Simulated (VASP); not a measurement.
Computed with PBE GGA, VASP's PBE PAW potentials (set 64) (plane waves; VASP).

Input for VASP

INCAR:
```
# general
SYSTEM  = H2O
PREC    = Normal
ENCUT   = 450   # plane-wave cut-off (eV)
LREAL   = Auto   # projection in real space or not
LASPH   = .True.
SYMPREC = 1E-4

# electronic loop
EDIFF   = 1E-6   # SCF stop (eV)
NELM    = 100
NELMIN  = 4
ALGO    = Normal

# smearing
ISMEAR  = 0   # Gaussian
SIGMA   = 0.05   # width (eV)

# functional
GGA     = PE

# output
LWAVE   = .True.
LCHARG  = .False.
LORBIT  = 11   # lm-projected
LVHAR   = .True.
```

### KPOINTS
```
Automatic mesh
0
Gamma
1 1 1
0 0 0
```

POSCAR:
```
H2O
1.0
 12.0000000000   0.0000000000   0.0000000000
  0.0000000000  12.5000000000   0.0000000000
  0.0000000000   0.0000000000  13.0000000000
O H
1 2
Cart
  6.0000000000   6.2500000000   6.7983222723
  6.0000000000   7.0175600887   6.2017613645
  6.0000000000   5.4824399113   6.2017613645
```

POTCAR, in this order: O H (PBE.64 set). Program: vasp_gam. Read from the step before: WAVECAR.

The resulting files:

### OSZICAR
```
       N       E                     dE             d eps       ncg     rms          rms(c)
DAV:   1    -0.142316627700E+02   -0.14232E+02   -0.35673E-06    16   0.116E-02    0.250E-03
DAV:   2    -0.142316626194E+02    0.15059E-06   -0.10332E-06    32   0.739E-03    0.209E-04
DAV:   3    -0.142316626219E+02   -0.25062E-08   -0.22236E-09    16   0.531E-04    0.954E-05
DAV:   4    -0.142316626159E+02    0.59665E-08   -0.17621E-11    24   0.217E-04
   1 F= -.14231663E+02 E0= -.14231663E+02  d E =-.211836E-11
```

### OUTCAR
```
------------------------ aborting loop because EDIFF is reached ----------------------------------------
  FORCE on cell =-STRESS in cart. coord.  units (eV):
  Direction    XX          YY          ZZ          XY          YZ          ZX
  --------------------------------------------------------------------------------------
  Total       -0.2741976     -0.1865258     -0.2485540      0.0000000      0.0000000      0.0000000
  in kB       -0.2252888     -0.1532551     -0.2042193      0.0000000      0.0000000      0.0000000
  external PRESSURE =      -0.1942544 kB  Pullay stress =       0.0000000 kB
  volume of cell :     1950.00
      direct lattice vectors                 reciprocal lattice vectors
    12.000000000  0.000000000  0.000000000     0.083333333  0.000000000  0.000000000
     0.000000000 12.500000000  0.000000000     0.000000000  0.080000000  0.000000000
     0.000000000  0.000000000 13.000000000     0.000000000  0.000000000  0.076923077
 POSITION                                       TOTAL-FORCE (eV/Angst)
 -----------------------------------------------------------------------------------
      6.00000      6.25000      6.79832         0.000000      0.000000     -0.018051
      6.00000      7.01756      6.20176         0.000000      0.012541      0.009026
      6.00000      5.48244      6.20176         0.000000     -0.012541      0.009026
 -----------------------------------------------------------------------------------
    total drift:                                0.000000      0.000000      0.000004
  FREE ENERGIE OF THE ION-ELECTRON SYSTEM (eV)
  ---------------------------------------------------
  free  energy   TOTEN  =       -14.2316626159 eV

  energy  without entropy=      -14.2316626159  energy(sigma->0) =      -14.23166262

 total charge

# of ion       s       p       d       tot
------------------------------------------
    1        1.576   3.604   0.000   5.180
    2        0.627   0.118   0.000   0.746
    3        0.627   0.118   0.000   0.746
--------------------------------------------------
tot          2.830   3.841   0.000   6.671
```
(Selected blocks of OUTCAR.)

At this cut-off the stress carries a Pulay error, which pulls relaxed volumes low.

The cell is a molecule in a box.
